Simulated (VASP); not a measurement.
CsPbI₃ (cubic perovskite): the bulk modulus from VASP (plane waves, PAW) at several levels of theory. Static lattice, third-order Birch-Murnaghan fit over five volumes.

| level | bulk modulus (GPa) |
|---|---|
| LDA | 20.4 |
| PBE | 14.8 |
| PBEsol | 17.3 |
| SCAN | 17.0 |
| r2SCAN | 16.7 |

The cell of the LDA run:

```
CsPbI3
1.0
    6.16051     0.00000     0.00000
    0.00000     6.16051     0.00000
    0.00000     0.00000     6.16051
Cs Pb I
1 1 3
Direct
  0.00000   0.00000   0.00000
  0.50000   0.50000   0.50000
  0.50000   0.00000   0.50000
  0.00000   0.50000   0.50000
  0.50000   0.50000   0.00000
```

Only levels that ran to the end are used. Left out are those held back, those with too coarse a band path, GW runs whose mesh misses a band edge, hybrids' fits of cells that aren't cubic and levels without matching references; a question may draw on a part of the rest.

The compound is CsPbI3 in the cubic perovskite structure, the ideal cubic form; the compound distorts at low or room temperature.
